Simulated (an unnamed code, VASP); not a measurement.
# TiC in two plane-wave programs

Aim: how closely do two programs agree when they are given the same cell, functional and k mesh? The cell is generated by rule, not measured, and may not be a known phase. The cell is taken from a series of runs on this material, whose earlier steps may have relaxed or scaled it; both programs get it as it stands.

Program: the unnamed code. Level of theory: plane waves, with VASP 6.6.1 beside it; zone-centre phonons at PBEsol. Results are calculated unless marked as measured.

The structure was built from a prototype and need not be the compound's stable phase.

**1. Set-up**

It takes space group P6_3/mmc (No. 194, hexagonal). Conventional cell: a = 3.128 Å, b = 3.128 Å, c = 4.665 Å, α = 90.00°, β = 90.00°, γ = 120.00°. Ti has 6 C at 2.15 Å nearest. Nearest to C lie 6 Ti at 2.15 Å. Farther neighbours are not listed.

**2. The unnamed code: zone-centre phonons, PBEsol**

The unnamed code runs on its default PAW (the set named soft_2) files.

Second derivatives magnify differences that forces hide, and they need a tight electronic threshold.

input.yaml reads:

```yaml
crystal:
  lattice:
    - [3.1280484104, 0.0, 0.0]
    - [-1.5640242052, 2.7089693877, 0.0]
    - [0.0, 0.0, 4.6652771773]
  atoms:
    - { symbol: Ti, position: [0.3333333333, 0.6666666667, 0.25] }
    - { symbol: Ti, position: [0.6666666667, 0.3333333333, 0.75] }
    - { symbol: C, position: [0.0, 0.0, 0.5] }
    - { symbol: C, position: [0.0, 0.0, 0.0] }
kpoints:
  mp_grid: { grid: [15, 15, 8] }
hamiltonian:
  xc: pbesol
scf:
  occupations: { method: methfessel_paxton, width: 0.15 }
output:
  eigenvalues: true
phonons:
  method: dfpt
```

Run with:

```sh
dft run input.yaml --threads 4 --pin off --max-ram 7168MiB --backend cpu --events-out ev --progress --plain --runs-dir out
```

Numbers of over 12 decimals in the logs are rounded to 6 here.

Output:

```text
Engine: dft, aarch64-unknown-linux-gnu
Pseudopotentials: kind: paw
Pseudopotential: Ti, paw, valence charge 12, recommended cutoff 420 eV (normal), Ti.paw
Pseudopotential: C, paw, valence charge 4, recommended cutoff 420 eV (normal), C.paw
Functional definition: PBEsol
  exchange = pbesol_x
  correlation = pbesol_c
Crystal: 4 atoms, lattice volume = 39.533 Å³
Basis set: ecut = 420 eV, 771 PW (Γ), exchange–correlation on 48×48×64 points (8 copies of the dense FFT grid, shifted against one another)
Bands: 20, of which v1, the nominal top of the filled ones, is band 16 counted from 1 (15 counted from 0)
Symmetry: 24 space group operations
k-points: 488 of 1800 (irreducible under 2 space group operations, time reversal used)
Non-local potential: Ti, projectors of the file, l = 0: 3, l = 1: 2, l = 2: 3, l = 3: 1
Non-local potential: C, projectors of the file, l = 0: 2, l = 1: 2, l = 2: 1
PAW form: soft (Blöchl's): semilocal exchange-correlation on the pseudo side does not see the compensation charge
PAW frozen core: Ti, regenerated for the run's functional, and the local potential with it (the file was generated under x = pbe(κ = 0.804, μ = 0.219515), c = pbe(β = 0.066725))
PAW frozen core: C, regenerated for the run's functional, and the local potential with it (the file was generated under x = pbe(κ = 0.804, μ = 0.219515), c = pbe(β = 0.066725))
PAW one-centre angular grid: Ti, 590 points (default); XC on 64 Gauss nodes
PAW one-centre angular grid: C, 110 points (default); XC on 64 Gauss nodes
Initial density: superposition of atomic densities (neutral atoms: chi_scale 0, normalization atom), corrected by the library's trained network
Initial wavefunctions: pseudopotential atomic-orbital guess
Functional: x = pbesol(κ = 0.804, μ = 0.123457), c = pbesol(β = 0.046)
SCF iter   1: F=—  HF=-5444.345832 eV  |F-HF|=—  |Δ(HF+E_count)|=         —  Δρ=1.57e-2  dr2=1.28e-1  ethr=1.77e-3  ⟨swp⟩=4.8  Hψ=85306  notcnv=0
automatic band count: the SCF goes on with 24 bands, as 20 were too few: they end inside the smearing window of the response
preconditioner: auto → none  [metal: Δε(μ)=0.042 eV  Ē_g=8.165 eV  σ=0.150 eV  W_gap=0.24  n_scr=8 (ndim 8)  ℏωp=23.6 eV  f_vac=0.000  D(μ)=0.70/eV (n_scr^D=2)  sad-step TF]
SCF iter   2: F=—  HF=-5444.328776 eV  |F-HF|=—  |Δ(HF+E_count)|=   1.71e-2  S|Δr|=    0.00e0  Δρ=1.02e-2  dr2=5.76e-2  ethr=4.00e-4  ⟨swp⟩=1.0  Hψ=15616  notcnv=0
SCF iter   3: F=—  HF=-5444.316460 eV  |F-HF|=—  |Δ(HF+E_count)|=   1.23e-2  S|Δr|=    0.00e0  Δρ=9.10e-4  dr2=1.75e-4  ethr=1.80e-4  ⟨swp⟩=2.0  Hψ=14264  notcnv=0
SCF iter   4: F=—  HF=-5444.316405 eV  |F-HF|=—  |Δ(HF+E_count)|=   5.57e-5  S|Δr|=    0.00e0  Δρ=1.95e-4  dr2=5.35e-6  ethr=5.48e-7  ⟨swp⟩=2.0  Hψ=18189  notcnv=0
SCF iter   5: F=—  HF=-5444.316403 eV  |F-HF|=—  |Δ(HF+E_count)|=   1.38e-6  S|Δr|=    0.00e0  Δρ=2.01e-5  dr2=6.09e-8  ethr=1.67e-8  ⟨swp⟩=2.2  Hψ=14234  notcnv=0
SCF iter   6: F=—  HF=-5444.316403 eV  |F-HF|=—  |Δ(HF+E_count)|=   6.60e-8  S|Δr|=    0.00e0  Δρ=1.90e-6  dr2=8.45e-10  ethr=1.90e-10  ⟨swp⟩=2.6  Hψ=17357  notcnv=0  defer=2
SCF iter   7: F=—  HF=-5444.316403 eV  |F-HF|=—  |Δ(HF+E_count)|=  2.70e-10  S|Δr|=    0.00e0  Δρ=2.40e-7  dr2=1.37e-11  ethr=2.64e-12  ⟨swp⟩=2.0  Hψ=14364  notcnv=0  defer=2
SCF iter   8: F=-5444.316403 eV  HF=-5444.316403 eV  |F-HF|=9.09e-13  |Δ(HF+E_count)|=  9.09e-13  S|Δr|=    0.00e0  Δρ=2.15e-8  dr2=5.17e-14  ethr=1.00e-12  ⟨swp⟩=8.6  Hψ=48117  notcnv=0
SCF 1 converged in 8 iterations: F = -5444.316403 eV  dr2 = 5.17e-14
  greatest PAW one-centre occupation: 0.999 electrons in one spin orbital (limit 2), on the Ti atom at site 1 (counted from 0), in its partial waves of l = 0
DFPT response loops at Γ: preconditioner auto → Kerker (q_TF=auto, 2.634 Å⁻¹) (partly filled bands, converged f_vac=0.000); β = 1.00, the filter's whole step (`scf.mixing.beta` (0.50) is not read by the response loops under this deck's `scf.mixing.preconditioner`; to damp them name `kerker` or `kerker_dos`, under which they read `scf.mixing.beta`, and type it under 1.00, their step now; both keys bind the ground state too); Broyden in place of MSR1
SCF converged after 8 iterations
Stability not checked: this state was not tested for a lower state beside it, because cold or Methfessel-Paxton smearing, or corrected tetrahedra, fill the levels in a way that the test cannot read (fill_not_monotonic; see scf.lower_state_search)
Free energy (F): -5444.316403 eV
Harris-Foulkes:  -5444.316403 eV  (|F-HF|=9.09e-13)
Internal energy: -5444.315969 eV  (E = F + TS)
E sigma→0 (E₀):  -5444.316295 eV
Entropy (-TS):   -0.000434 eV (-0.109 meV/atom)
Fermi energy:    15.546735 eV
--- Per-component energies (eV) ---
  E_band       = -204.075504
  E_kinetic    = 726.541918
  E_local      = -1528.130200  (includes V_loc(G=0)·N_el)
  E_nonlocal   = 67.639793
  E_hartree    = 624.459778
  E_xc         = -293.438711
  E_vxc        = -367.901450  (∫ρ·V_xc dr)
  E_paw        = -2233.251814  (= ΣΔE_a)
  E_vpaw       = -351.145393  (= ΣTr[D̂ρ^β])
  E_aug_tail   = 0.000276  (compensation charges beyond the density's cutoff)
  E_ewald      = -2808.457979
  E_core_change = 0.320970  (= ΣΔE_core)
  E_smearing   = -0.000434  (= −TS)
  E_closure    = 0.000000  (closes the sum)
  Σ components = -5444.316403   (vs F -5444.316403, Δ=0.00e0)
--- Band table (eV; the first three rows and the last of 488) ---
  k-point 0: bands = [... 12 lower, 12.1688, 14.4537, 14.4537, 16.1494, 16.1494, 16.2210, 16.2847, 16.2847, ... 4 higher]
  k-point 1: bands = [... 12 lower, 12.1916, 14.1507, 14.1507, 15.9678, 16.4147, 16.4147, 16.5111, 16.5111, ... 4 higher]
  k-point 2: bands = [... 12 lower, 12.2717, 13.6096, 13.6096, 15.2371, 16.7758, 16.7758, 17.1832, 17.1832, ... 4 higher]
  k-point 487: bands = [... 12 lower, 12.0757, 12.1409, 12.7537, 14.7365, 16.4041, 17.7055, 17.9186, 18.9286, ... 4 higher]
--- Phonons (Γ-DFPT): 4 representative perturbations + reference, on 488 of 1800 k-points (Σ response iterations 12) ---
  k mesh reduced under 2 symmetry operations, with k and −k counted as one. Each operation leaves every solved perturbation unchanged. A smaller set is not used because it would not reduce the number of displacements times k-points to solve
  ASR residual: 6.966e-6 → 0.000e0 eV/Å²; symmetrization residual: 1.299e-6 eV/Å²
  ASR residual per site (eV/Å²): 6.97e-6 6.97e-6 2.02e-6 2.02e-6
  Γ frequencies (cm⁻¹): 0.00 0.00 0.00 314.84 314.84 439.77 473.14 514.05 571.46 571.46 736.81 736.81
  non-analytic LO–TO correction: not included (Born effective charges unavailable; polar crystals: no LO–TO splitting at Γ)
```

The job ended after 49 s (4 threads of Arm Neoverse V1, shared host; peak memory 1.6 GiB).

Reading the cycles: dr2 is the Hartree energy of the density residual (eV), the measure of convergence; HF is the Harris–Foulkes estimate of the energy, which meets the free energy F at convergence.

(Continued in part 2 of 3.)

[Lines on the potential files, build, host, timing and source positions are cut from VASP's logs without a mark.]

[Logs are printed without paths, hosts, clocks, repeated set-up lines and the standing remarks that a program may print on its own settings, such as how far it seeks lower states.]

[Hosts, paths, dates, database ids (printed as entryN), source tags and the programs' standing remarks are cut or masked in the printed files.]
